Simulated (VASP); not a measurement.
# Ni5C2 in VASP: single point with r2SCAN+rVV10

Aim: the single point of Ni5C2 with r2SCAN+rVV10.

Program: VASP 6.6.1. These are calculated values, not measurements. Logs are shortened: lines on timing, memory, paths and dates and some standing lists are left out, and cuts for length are marked.

### 1 Starting point

The cell holds a slab with vacuum, 7 atoms: a = 2.492 Å, b = 2.492 Å, c = 23.836 Å, α = 90.00°, β = 90.00°, γ = 120.00°.

The cell was built by a generator and needn't be a form met in nature.

### 2 Single point, r2SCAN+rVV10, collinear spin, ferromagnetic start

Input file INCAR:

```
SYSTEM = Ni5C2
ALGO = Normal ; BPARAM = 11.95
CPARAM = 0.0093 ; EDIFF = 1E-6
ENCUT = 520 ; ISIF = 2
ISMEAR = -1 ; ISPIN = 2
IVDW_NL = 2 ; LASPH = .True.
LCHARG = .True. ; LELF = .True.
LMAXMIX = 4 ; LMIXTAU = .True.
LORBIT = 11 ; LREAL = .False.
LUSE_VDW = .True. ; LVACPOTAV = .True.
LVHAR = .True. ; LWAVE = .False.
MAGMOM = 1 1 1 1 1 0 0 ; METAGGA = R2SCAN
NELM = 120 ; PREC = Accurate
SIGMA = 0.05
```

Input file KPOINTS:

```
k-points
0
Gamma
  12 12 1
  0 0 0
```

Input file POSCAR:

```
Ni5C2
1.0
    2.4920000000      0.0000000000      0.0000000000
   -1.2460000000      2.1581353062      0.0000000000
    0.0000000000      0.0000000000     23.8360000000
Ni C
5 2
Direct
    0.0000000000      0.0000000000      0.2726967612
    0.3333333333      0.6666666667      0.3580298708
    0.6666666667      0.3333333333      0.4433629804
    0.0000000000      0.0000000000      0.5286960899
    0.3333333333      0.6666666667      0.6140291995
    0.3333333333      0.6666666667      0.7273032388
    0.6666666667      0.3333333333      0.7273032388
```

Potentials or basis: VASP PAW PBE potentials, release 64 (Ni, C).

Started as:

```bash
cat potpaw_PBE.64/Ni/POTCAR potpaw_PBE.64/C/POTCAR > POTCAR
mpirun -np 1 vasp_std > vasp.out
```

OUTCAR:

```text
SYSTEM = Ni5C2
   BPARAM = 11.95
   EDIFF = 1E-6
   ENCUT = 520
   ISIF = 2
   ISMEAR = -1
   ISPIN = 2
   IVDW_NL = 2
   LASPH = .True.
   LORBIT = 11
   LREAL = .False.
   METAGGA = R2SCAN
   NELM = 120
   PREC = Accurate

 ion  position               nearest neighbor table
   1  0.000  0.000  0.273-   2 2.49   2 2.49   2 2.49
   2  0.333  0.667  0.358-   3 2.49   1 2.49   3 2.49   1 2.49   1 2.49   3 2.49
   3  0.667  0.333  0.443-   4 2.49   4 2.49   4 2.49   2 2.49   2 2.49   2 2.49
   4  0.000  0.000  0.529-   3 2.49   3 2.49   3 2.49   5 2.49   5 2.49   5 2.49
   5  0.333  0.667  0.614-   4 2.49   4 2.49   4 2.49
   6  0.333  0.667  0.727-   7 1.44   7 1.44   7 1.44
   7  0.667  0.333  0.727-   6 1.44   6 1.44   6 1.44

  LATTYP: Found a hexagonal cell.
 ALAT       =     2.4920000000
 C/A-ratio  =     9.5650080257

  Lattice vectors:

 A1 = (   2.4920000000,   0.0000000000,   0.0000000000)
 A2 = (  -1.2460000000,   2.1581353062,   0.0000000000)
 A3 = (   0.0000000000,   0.0000000000,  23.8360000000)

Analysis of symmetry for initial positions (statically):
=====================================================================
 Subroutine PRICEL returns:
 Original cell was already a primitive cell.

 Routine SETGRP: Setting up the symmetry group for a
 hexagonal supercell.

 Subroutine GETGRP returns: Found  6 space group operations
 (whereof  6 operations were pure point group operations)
 out of a pool of 24 trial point group operations.

The static configuration has the point symmetry C_3v.

Analysis of symmetry for dynamics (positions and initial velocities):
=====================================================================
 Subroutine PRICEL returns:
 Original cell was already a primitive cell.

 Routine SETGRP: Setting up the symmetry group for a
 hexagonal supercell.

 Subroutine GETGRP returns: Found  6 space group operations
 (whereof  6 operations were pure point group operations)
 out of a pool of 24 trial point group operations.

The dynamic configuration has the point symmetry C_3v.

Analysis of structural, dynamic, and magnetic symmetry:
=====================================================================
 Subroutine PRICEL returns:
 Original cell was already a primitive cell.

 Routine SETGRP: Setting up the symmetry group for a
 hexagonal supercell.

 Subroutine GETGRP returns: Found  6 space group operations
 (whereof  6 operations were pure point group operations)
 out of a pool of 24 trial point group operations.

The overall configuration has the point symmetry C_3v.

 Subroutine INISYM returns: Found  6 space group operations
 (whereof  6 operations are pure point group operations),
 and found     1 'primitive' translations

----------------------------------------------------------------------------------------

                                     Primitive cell

  volume of cell :     128.1918

  direct lattice vectors                    reciprocal lattice vectors
     2.492000000  0.000000000  0.000000000     0.401284109  0.231681488  0.000000000
    -1.246000000  2.158135306  0.000000000     0.000000000  0.463362977  0.000000000
     0.000000000  0.000000000 23.836000000     0.000000000  0.000000000  0.041953348

  length of vectors
     2.492000000  2.492000000 23.836000000     0.463362977  0.463362977  0.041953348

  position of ions in fractional coordinates (direct lattice)
     0.000000000  0.000000000  0.272696761
     0.333333333  0.666666667  0.358029871
     0.666666667  0.333333333  0.443362980
     0.000000000  0.000000000  0.528696090
     0.333333333  0.666666667  0.614029200
     0.333333333  0.666666667  0.727303239
     0.666666667  0.333333333  0.727303239

  ion indices of the primitive-cell ions
   primitive index   ion index
                 1           1
                 2           2
                 3           3
                 4           4
                 5           5
                 6           6
                 7           7

[... 33 lines left out ...]
  0.416667  0.000000  0.000000      6.000000
[... 11 lines left out ...]
  0.333333  0.250000  0.000000     12.000000
  0.333333  0.333333  0.000000      2.000000
   k-points           NKPTS =     19   k-points in BZ     NKDIM =     19   number of bands    NBANDS=     37
   number of dos      NEDOS =    301   number of ions     NIONS =      7
   total plane-waves  NPLWV =  72000
   dimension x,y,z NGX =    20 NGY =   20 NGZ =  180
   dimension x,y,z NGXF=    40 NGYF=   40 NGZF=  360
   ions per type =               5   2
   NGX,Y,Z   is equivalent  to a cutoff of  13.34, 13.34, 12.55 a.u.
   NGXF,Y,Z  is equivalent  to a cutoff of  26.68, 26.68, 25.11 a.u.
 SYSTEM =  Ni5C2
   PREC   = accura    normal or accurate (medium, high low for compatibility)
   ISTART =      0    job   : 0-new  1-cont  2-samecut
   ICHARG =      2    charge: 1-file 2-atom 10-const
   ISPIN  =      2    spin polarized calculation?
   LNONCOLLINEAR =      F non collinear calculations
   LSORBIT =      F    spin-orbit coupling
   LASPH  =      T    aspherical Exc in radial PAW
   ENCUT  =  520.0 eV  38.22 Ry    6.18 a.u.   4.63  4.63 44.32*2*pi/ulx,y,z
   NELM   =    120;   NELMIN=  2; NELMDL= -5     # of ELM steps
   EDIFF  = 0.1E-05   stopping-criterion for ELM
   LREAL  =      F    real-space projection
   EDIFFG = 0.1E-04   stopping-criterion for IOM
   NSW    =      0    number of steps for IOM
   IBRION =     -1    ionic relax: 0-MD 1-quasi-New 2-CG
   NFREE  =      0    steps in history (QN), initial steepest desc. (CG)
   ISIF   =      2    stress and relaxation
   ISYM   =      2    0-nonsym 1-usesym 2-fastsym
   POTIM  = 0.5000    time-step for ionic-motion
   TEBEG  =    0.0;   TEEND  =   0.0 temperature during run
   PSTRESS=    0.0 pullay stress
   NELECT =      58.0000    total number of electrons
   NUPDOWN=      -1.0000    fix difference up-down
   EMIN   =  10.00;   EMAX   =-10.00  energy-range for DOS
   EFERMI =   0.00;   METHOD = LEGACY
   ISMEAR =    -1;   SIGMA  =   0.05  broadening in eV -4-tet -1-fermi 0-gaus
   EFERMI_NEDOS =   21; number of points for ismear=-14 and -15
   IALGO  =     38    algorithm
   IMIX   =      4    mixing-type and parameters
     AMIX     =   0.40;   BMIX     =  1.00
     AMIX_MAG =   1.60;   BMIX_MAG =  1.00
  volume/ion in A,a.u.               =      18.31       123.58
  Fermi-wavevector in a.u.,A,eV,Ry     =   1.256794  2.374996 21.490830  1.579531
  Thomas-Fermi vector in A             =   2.390485
   LORBIT       =     11    0 simple, 1 ext, 2 COOP (PROOUT), +10 PAW based schemes
   METAGGA = R2SCAN    functional components
   LHFCALC =     F    Hartree Fock is set to
   AEXX    =    0.0000 exact exchange contribution
   IVDW_NL    =     2    kernel type
   BPARAM     =11.9500
   IVDW    =     0    specifies the selected vdW correction
   LEPSILON=     F    determine dielectric tensor
   LRPA    =     F    only Hartree local field effects (RPA)
 spin polarized calculation
  energy-cutoff  :      520.00
  volume of cell :      128.19
 maximum number of plane-waves:      3486
 NGX is ok and might be reduce to    20
   NGX =  9   NGY =  9   NGZ = 89

 number of electron      58.0000000 magnetization       3.7750008

 Free energy of the ion-electron system (eV)
  ---------------------------------------------------
  ext. energy  EPLUGINS =         0.00000000
  ---------------------------------------------------
  free energy    TOTEN  =       -76.60528479 eV

  energy without entropy =      -76.56563778  energy(sigma->0) =      -76.58546128

 E-fermi :   2.8827     XC(G=0):  -8.2393

 val. band max:        2.8785918530   @ k =   0.1667   0.0833   0.0000
 cond. band min:       2.8972820787   @ k =   0.1667   0.0000   0.0000
 fundamental gap:      0.0186902257
 Fermi energy:         2.8827136793

 spin component 1

 k-point     1 :       0.0000    0.0000    0.0000
  band No.  band energies     occupation
      1     -18.5091      1.00000
      2      -6.4800      1.00000
      3      -6.0933      1.00000
      4      -5.1599      1.00000
      5      -3.7829      1.00000
      6      -2.7153      1.00000
[... 749 lines left out ...]
     36       8.6877      0.00000
     37       9.8283      0.00000
 Fermi energy:         2.8827136793

 spin component 2

 k-point     1 :       0.0000    0.0000    0.0000
  band No.  band energies     occupation
      1     -18.5059      1.00000
      2      -6.6100      1.00000
      3      -6.2662      1.00000
      4      -5.3928      1.00000
      5      -3.9323      1.00000
      6      -2.5766      1.00000
[... 749 lines left out ...]
     36       8.9933      0.00000
     37      10.2111      0.00000

------------------------ aborting loop because EDIFF is reached ----------------------------------------

  FORCE on cell =-STRESS in cart. coord.  units (eV):
  Direction    XX          YY          ZZ          XY          YZ          ZX
  --------------------------------------------------------------------------------------
  -------------------------------------------------------------------------------------
  Total       -5.3565107     -5.3565107     -3.0733137      0.0000000     -0.0000000      0.0000000
  in kB      -66.9472086    -66.9472086    -38.4111568      0.0000000     -0.0000000      0.0000000
  external PRESSURE =     -57.4351914 kB  Pullay stress =       0.0000000 kB

 VOLUME and BASIS-vectors are now :
 -----------------------------------------------------------------------------
  energy-cutoff  :      520.00
  volume of cell :      128.19
      direct lattice vectors                 reciprocal lattice vectors
     2.492000000  0.000000000  0.000000000     0.401284109  0.231681488  0.000000000
    -1.246000000  2.158135306  0.000000000     0.000000000  0.463362977  0.000000000
     0.000000000  0.000000000 23.836000000     0.000000000  0.000000000  0.041953348

 POSITION                                       TOTAL-FORCE (eV/Angst)
 -----------------------------------------------------------------------------------
      0.00000      0.00000      6.50000         0.000000     -0.000000      0.396300
     -0.00000      1.43876      8.53400        -0.000000      0.000000     -0.168793
      1.24600      0.71938     10.56800         0.000000     -0.000000      0.012183
      0.00000      0.00000     12.60200         0.000000     -0.000000      0.157331
     -0.00000      1.43876     14.63600         0.000000     -0.000000     -0.325612
     -0.00000      1.43876     17.33600         0.000000     -0.000000     -0.077556
      1.24600      0.71938     17.33600         0.000000     -0.000000      0.006146
 -----------------------------------------------------------------------------------
    total drift:                                0.000007     -0.000004      0.008183

  FREE ENERGIE OF THE ION-ELECTRON SYSTEM (eV)
  ---------------------------------------------------
  free  energy   TOTEN  =       -76.6052847899 eV

  energy  without entropy=      -76.5656377783  energy(sigma->0) =      -76.58546128

 total charge

# of ion       s       p       d       tot
------------------------------------------
    1        0.504   0.399   8.295   9.198
    2        0.509   0.516   8.290   9.316
    3        0.511   0.513   8.322   9.346
    4        0.508   0.519   8.284   9.311
    5        0.499   0.411   8.328   9.238
    6        0.866   1.751   0.000   2.617
    7        0.869   1.736   0.000   2.605
--------------------------------------------------
tot          4.265   5.845  41.520  51.631

 magnetization (x)

# of ion       s       p       d       tot
------------------------------------------
    1       -0.007  -0.039   0.849   0.802
    2       -0.007  -0.045   0.871   0.819
    3       -0.014  -0.048   0.747   0.685
    4       -0.007  -0.043   0.885   0.835
    5       -0.006  -0.040   0.801   0.754
    6       -0.002  -0.021   0.000  -0.023
    7        0.003   0.023   0.000   0.026
--------------------------------------------------
tot         -0.041  -0.214   4.153   3.898
```

Wall time 41 min (1 thread of Intel Xeon Platinum 8488C (Sapphire Rapids), shared host); peak memory 0.72 GiB.

What came out:

* Free energy: -76.6053 eV
* Largest force: 0.396 eV/Å
* Band gap on the k mesh: none (metal or under the smearing width)
* Net moment: 3.78 μB per cell
* Site moments: Ni +0.80, +0.82, +0.69, +0.83, +0.75; C -0.02, +0.03 μB
* Valence electrons inside the program's atomic spheres: Ni 9.20, 9.32, 9.35, 9.31, 9.24; C 2.62, 2.60

Forces in eV/Å, atoms in the order of the input:
```
Ni   0.000  0.000  0.396
Ni   0.000  0.000 -0.169
Ni   0.000  0.000  0.012
Ni   0.000  0.000  0.157
Ni   0.000  0.000 -0.326
C    0.000  0.000 -0.078
C    0.000  0.000  0.006
```

Caveat: the PAW data sets were made with another functional, which shifts forces and pressure a little.
